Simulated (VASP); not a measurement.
**ZrB2 with r2SCAN: from relaxation to properties**

Wanted: the relaxed cell of ZrB2 and its properties. The steps: full relaxation (r2SCAN), single point with fields (r2SCAN), band structure (r2SCAN), total and projected DOS (r2SCAN), zone-centre phonons (r2SCAN), field gradients at the nuclei (r2SCAN), band structure (r2SCAN + SOC) and ionic relaxation at fixed cell (r2SCAN), changed input. The start is a cell from a database of measured crystal structures.

Main program and level: VASP 6.6.1; r2SCAN; plane waves and PAW (Zr_sv, B), in the first sound run; inputs show where later runs differ.

## (1) The starting structure

Before any relaxation, the start is as follows. It takes space group P6/mmm (No. 191, hexagonal). The conventional cell has a = 3.170 Å, b = 3.170 Å, c = 3.533 Å, α = 90.00°, β = 90.00°, γ = 120.00°. Zr has 12 B at 2.54 Å nearest. Nearest to B lie 3 B at 1.83 Å and 6 Zr at 2.54 Å. Farther neighbours are not listed.

Coordinates:

```cif
data_structure
_symmetry_space_group_name_H-M 'P6/mmm'
_symmetry_Int_Tables_number 191
_cell_length_a 3.1700
_cell_length_b 3.1700
_cell_length_c 3.5330
_cell_angle_alpha 90.000
_cell_angle_beta 90.000
_cell_angle_gamma 120.000
_cell_volume 30.75
loop_
_atom_site_label
_atom_site_type_symbol
_atom_site_symmetry_multiplicity
_atom_site_Wyckoff_symbol
_atom_site_fract_x
_atom_site_fract_y
_atom_site_fract_z
_atom_site_occupancy
Zr1 Zr 1 a 0.00000 0.00000 0.00000 1
B1 B 2 d 0.33333 0.66667 0.50000 1
```

## (2) Full relaxation (r2SCAN)

Properties are meant for the cell that this level of theory prefers, so cell and atoms are relaxed first (ISIF = 3) until forces and stress are small; EDIFFG sets the threshold. r2SCAN adds the kinetic-energy density, costs more than a GGA and is run with LASPH.

File INCAR:

```
SYSTEM = ZrB2
PREC = Accurate
ENCUT = 420
EDIFF = 1E-06
NELM = 100
ISMEAR = 0
SIGMA = 0.05
LREAL = .FALSE.
ALGO = Normal
METAGGA = R2SCAN
LASPH = .TRUE.
NBANDS = 15
LORBIT = 11
LWAVE = .FALSE.
LCHARG = .FALSE.
KPAR = 2
IBRION = 2
NSW = 60
ISIF = 3
EDIFFG = -0.01
```

File POSCAR:

```
ZrB2
1.0
    3.1700000000      0.0000000000      0.0000000000
   -1.5850000000      2.7453005300      0.0000000000
    0.0000000000      0.0000000000      3.5330000000
Zr B
1 2
Direct
    0.0000000000      0.0000000000      0.0000000000
    0.3333333333      0.6666666667      0.5000000000
    0.6666666667      0.3333333333      0.5000000000
```

File KPOINTS:

```
Automatic mesh
0
Gamma
7 7 6
0 0 0
```

Potentials, in the order of the species: Zr_sv and B (PBE family, release 64).

Launch:

```console
$ mpirun -np 2 vasp_std
```

The program printed:

```text
[banner, memory and clock lines left out]
running    2 mpi-ranks, on    1 nodes
 distrk:  each k-point on    1 cores,    2 groups
 distr:  one band on    1 cores,    1 groups

 POSCAR found type information on POSCAR ZrB
 POSCAR found :  2 types and       3 ions
|                                                                             |
|               ----> ADVICE to this user running VASP <----                  |
|                                                                             |
|     You enforced a specific xc type in the INCAR file but a different       |
|     [... a line on the potential file left out ...]
|     I HOPE YOU KNOW WHAT YOU ARE DOING!                                     |
|                                                                             |

 LDA part: xc-table for (None), standard interpolation
 POSCAR, INCAR and KPOINTS ok, starting setup
 FFT: planning ... GRIDC
 FFT: planning ... GRID_SOFT
 FFT: planning ... GRID
 WAVECAR not read
 entering main loop
       N       E                     dE             d eps       ncg     rms          rms(c)
DAV:   1     0.679297817953E+02    0.67930E+02   -0.88326E+03   960   0.104E+03
DAV:   2    -0.454766969216E+02   -0.11341E+03   -0.10972E+03  1212   0.288E+02
DAV:   3    -0.493814745300E+02   -0.39048E+01   -0.38800E+01  1571   0.441E+01
DAV:   4    -0.494283387275E+02   -0.46864E-01   -0.46859E-01  1073   0.504E+00
DAV:   5    -0.494294452095E+02   -0.11065E-02   -0.11064E-02  1534   0.504E-01    0.235E+01
DAV:   6    -0.406782356628E+02    0.87512E+01   -0.65997E+00  1313   0.210E+01    0.742E+00
DAV:   7    -0.406074144692E+02    0.70821E-01   -0.74227E-01  1187   0.664E+00    0.185E+00
DAV:   8    -0.406205895023E+02   -0.13175E-01   -0.45380E-02  1175   0.179E+00    0.112E+00
DAV:   9    -0.406263270302E+02   -0.57375E-02   -0.82917E-03  1329   0.898E-01    0.949E-02
DAV:  10    -0.406266468442E+02   -0.31981E-03   -0.39872E-04  1179   0.171E-01    0.512E-02
DAV:  11    -0.406266932520E+02   -0.46408E-04   -0.61594E-05  1177   0.775E-02    0.124E-02
DAV:  12    -0.406266932958E+02   -0.43825E-07   -0.14246E-06   902   0.113E-02
   1 F= -.40626693E+02 E0= -.40626405E+02  d E =-.406267E+02
 curvature:   0.00 expect dE= 0.000E+00 dE for cont linesearch  0.000E+00
 trial: gam= 0.00000 g(F)=  0.264E-48 g(S)=  0.248E-02 ort = 0.000E+00 (trialstep = 0.100E+01)
 search vector abs. value=  0.248E-02
 bond charge predicted
       N       E                     dE             d eps       ncg     rms          rms(c)
DAV:   1    -0.406332912336E+02   -0.65980E-02   -0.29619E-01  1086   0.543E+00    0.102E+00
DAV:   2    -0.406279353560E+02    0.53559E-02   -0.18383E-02  1114   0.142E+00    0.319E-01
DAV:   3    -0.406269838050E+02    0.95155E-03   -0.50448E-03  1513   0.562E-01    0.113E-01
DAV:   4    -0.406270520274E+02   -0.68222E-04   -0.22337E-04  1170   0.124E-01    0.357E-02
DAV:   5    -0.406270975158E+02   -0.45488E-04   -0.18401E-04  1501   0.907E-02    0.332E-02
DAV:   6    -0.406271030045E+02   -0.54887E-05   -0.65111E-06  1422   0.230E-02    0.951E-03
DAV:   7    -0.406271023947E+02    0.60986E-06   -0.15535E-06   879   0.105E-02
   2 F= -.40627102E+02 E0= -.40626813E+02  d E =-.409099E-03
[...]
3 F= -.40627432E+02 E0= -.40627144E+02  d E =-.738900E-03
[...]
4 F= -.40627525E+02 E0= -.40627235E+02  d E =-.926613E-04
 trial-energy change:   -0.000093  1 .order   -0.000090   -0.000284    0.000104
 step:   0.6724(harm=  0.6724)  dis= 0.00000  next Energy=   -40.627536 (dE=-0.104E-03)
 bond charge predicted
       N       E                     dE             d eps       ncg     rms          rms(c)
DAV:   1    -0.406275643863E+02   -0.40192E-04   -0.18058E-03  1037   0.400E-01    0.448E-02
DAV:   2    -0.406275420836E+02    0.22303E-04   -0.68986E-05  1114   0.781E-02    0.169E-02
DAV:   3    -0.406275380110E+02    0.40726E-05   -0.19452E-05  1469   0.366E-02    0.106E-02
DAV:   4    -0.406275379786E+02    0.32426E-07   -0.11139E-06   787   0.956E-03
   5 F= -.40627538E+02 E0= -.40627249E+02  d E =-.105782E-03
 curvature:  -0.38 expect dE=-0.435E-06 dE for cont linesearch -0.172E-06
 trial: gam= 0.00000 g(F)=  0.377E-48 g(S)=  0.115E-05 ort =-0.126E-04 (trialstep = 0.870E+00)
 search vector abs. value=  0.115E-05
 reached required accuracy - stopping structural energy minimisation
```

The job ended after 57 s (2 MPI ranks of Intel Xeon Platinum 8259CL at 2.50GHz (Skylake/Cascade Lake), shared host; peak memory 0.27 GiB; 1.9 min of CPU time).

The logs omit lines about the potential files and the build; timing stands in the text.

From OUTCAR (step 2):

```text
ion  position               nearest neighbor table
   1  0.000  0.000  0.000-   2 2.54   3 2.54   2 2.54   3 2.54   3 2.54   3 2.54   2 2.54   2 2.54
                             3 2.54   3 2.54   2 2.54   2 2.54
   2  0.333  0.667  0.500-   3 1.83   3 1.83   3 1.83   1 2.54   1 2.54   1 2.54   1 2.54   1 2.54
                             1 2.54
   3  0.667  0.333  0.500-   2 1.83   2 1.83   2 1.83   1 2.54   1 2.54   1 2.54   1 2.54   1 2.54
                             1 2.54

  LATTYP: Found a hexagonal cell.
 ALAT       =     3.1700000000
 C/A-ratio  =     1.1145110410

 Subroutine GETGRP returns: Found 24 space group operations
 (whereof 24 operations were pure point group operations)

The static configuration has the point symmetry D_6h.

 Found     32 irreducible k-points:

   k-points           NKPTS =     32   k-points in BZ     NKDIM =     32   number of bands    NBANDS=     15

   dimension x,y,z NGX =    24 NGY =   24 NGZ =   24
   dimension x,y,z NGXF=    48 NGYF=   48 NGZF=   48

   ENCUT  =  420.0 eV  30.87 Ry    5.56 a.u.   5.30  5.30  5.90*2*pi/ulx,y,z

   NELECT =      18.0000    total number of electrons

 k-points in reciprocal lattice and weights: Automatic mesh
   0.00000000  0.00000000  0.00000000       0.003
   0.14285714  0.00000000  0.00000000       0.020
   0.28571429  0.00000000  0.00000000       0.020
   0.42857143  0.00000000  0.00000000       0.020
   0.14285714  0.14285714  0.00000000       0.020
   0.28571429  0.14285714  0.00000000       0.041
   0.42857143  0.14285714  0.00000000       0.020
   0.28571429  0.28571429  0.00000000       0.020
   0.00000000  0.00000000  0.16666667       0.007
[...]
0.42857143  0.14285714  0.50000000       0.020
   0.28571429  0.28571429  0.50000000       0.020

 average (electrostatic) potential at core
       1 -78.0841       2 -23.1945       3 -23.1945

 E-fermi :  10.3660

 k-point     1 :       0.0000    0.0000    0.0000
  band No.  band energies     occupation
    ...
      5      -3.0282      2.00000
      6       7.8545      2.00000
      7       7.8545      2.00000
      8       7.9146      2.00000
      9       7.9481      2.00000
     10      14.2053      0.00000
     11      14.2053      0.00000
     12      14.9747      0.00000
     13      14.9747      0.00000
     14      15.5730      0.00000
    ...

 k-point     2 :       0.1429    0.0000    0.0000
  band No.  band energies     occupation
    ...
      5      -2.6036      2.00000
      6       6.6737      2.00000
      7       7.5616      2.00000
      8       7.8241      2.00000
      9       8.2813      2.00000
     10      13.3573      0.00000
     11      13.9507      0.00000
     12      14.1334      0.00000
     13      14.6848      0.00000
     14      16.9066      0.00000
    ...

 k-point     3 :       0.2857    0.0000    0.0000
  band No.  band energies     occupation
    ...
      5      -1.4469      2.00000
      6       4.4886      2.00000
      7       6.9025      2.00000
      8       7.6085      2.00000
      9       8.4639      2.00000
     10      13.0255      0.00000
     11      13.4445      0.00000
     12      14.0682      0.00000
     13      14.4517      0.00000
     14      17.1959      0.00000
    ...

  Total        0.0056962      0.0056962      0.0025777      0.0000000     -0.0000000      0.0000000
  in kB        0.2956642      0.2956642      0.1337948      0.0000000     -0.0000000      0.0000000
  external PRESSURE =       0.2417077 kB  Pullay stress =       0.0000000 kB

  energy-cutoff  :      420.00
  volume of cell :       30.87
      direct lattice vectors                 reciprocal lattice vectors
     3.169045325  0.000000000 -0.000000000     0.315552445  0.182184289  0.000000000
    -1.584522662  2.744473757  0.000000000     0.000000000  0.364368578  0.000000000
     0.000000000 -0.000000000  3.549041946     0.000000000 -0.000000000  0.281766182

 POSITION                                       TOTAL-FORCE (eV/Angst)
 -----------------------------------------------------------------------------------
     -0.00000      0.00000      0.00000        -0.000000      0.000000      0.000000
     -0.00000      1.82965      1.77452        -0.000000      0.000000      0.000000
      1.58452      0.91482      1.77452         0.000000     -0.000000      0.000000
 -----------------------------------------------------------------------------------
    total drift:                               -0.000000      0.000000     -0.000000

  FREE ENERGIE OF THE ION-ELECTRON SYSTEM (eV)
  ---------------------------------------------------
  free  energy   TOTEN  =       -40.6275379786 eV

  energy  without entropy=      -40.6269596851  energy(sigma->0) =      -40.62724883

 reached required accuracy - stopping structural energy minimisation

 total charge
# of ion       s       p       d       tot
------------------------------------------
    1        2.164   6.034   1.727   9.924
    2        0.680   1.237   0.000   1.917
    3        0.680   1.237   0.000   1.917
--------------------------------------------------
tot          3.523   8.508   1.727  13.758

[... 3 further parts left out ...]
```

The k-mesh is coarse for a metal. The PAW data sets were made with PBE, which is usual practice but a small mismatch for other functionals. The run keeps the 24 symmetry operations of its start, so it cannot find a distortion of lower symmetry.

Step by step:

| step | energy less that of the first step (eV) | largest force (eV/Å) | pressure (GPa) | volume (Å³) |
| --- | --- | --- | --- | --- |
| 1 | 0.0000 | 0.0000 | 0.89 | 30.75 |
| 2 | -0.0004 | 0.0000 | -1.04 | 31.00 |
| 3 | -0.0007 | 0.0000 | -0.27 | 30.90 |
| 4 | -0.0008 | 0.0000 | 0.11 | 30.86 |
| 5 | -0.0008 | 0.0000 | 0.02 | 30.87 |

| conventional cell, symmetrised | before | after | change |
| --- | --- | --- | --- |
| a (Å) | 3.170 | 3.169 | -0.0 % |
| b (Å) | 3.170 | 3.169 | -0.0 % |
| c (Å) | 3.533 | 3.549 | +0.5 % |
| volume (Å³/atom) | 10.25 | 10.29 | +0.4 % |

The relaxed structure:

```xyz
3
Lattice="3.1690 0.0000 0.0000 -1.5845 2.7445 0.0000 0.0000 0.0000 3.5490" Properties=species:S:1:pos:R:3 pbc="T T T"
Zr    0.0000    0.0000    0.0000
B     0.0000    1.8296    1.7745
B     1.5845    0.9148    1.7745
```

Numbers from this step:

```
electrons                       : 18
bands                           : 15
irreducible k-points            : 32
symmetry operations             : 24
free energy (TOTEN)             : -40.63 eV
energy at zero smearing         : -40.63 eV
Fermi energy                    : 10.37 eV
pressure                        : 0.02417 GPa
metallic                        : yes
SCF cycles over all ionic steps : 36
```

It ends with forces that vanish by symmetry and a pressure of 0.02 GPa. The volume lies +0.4 % from that of the database's start.

(Continued in part 2 of 5.)

[Lines on the potential files, build, host, timing and source positions are cut from VASP's logs without a mark.]

[Logs are printed without paths, hosts, clocks, repeated set-up lines and the standing remarks that a program may print on its own settings, such as how far it seeks lower states.]

[Hosts, paths, dates, database ids (printed as entryN), source tags and the programs' standing remarks are cut or masked in the printed files.]

[A measured line is paired with the nearest computed mode of its activity, which favours agreement.]

[In band tables of VASP the shares of atoms and orbitals are scaled to a sum of 1 inside the atoms' spheres.]
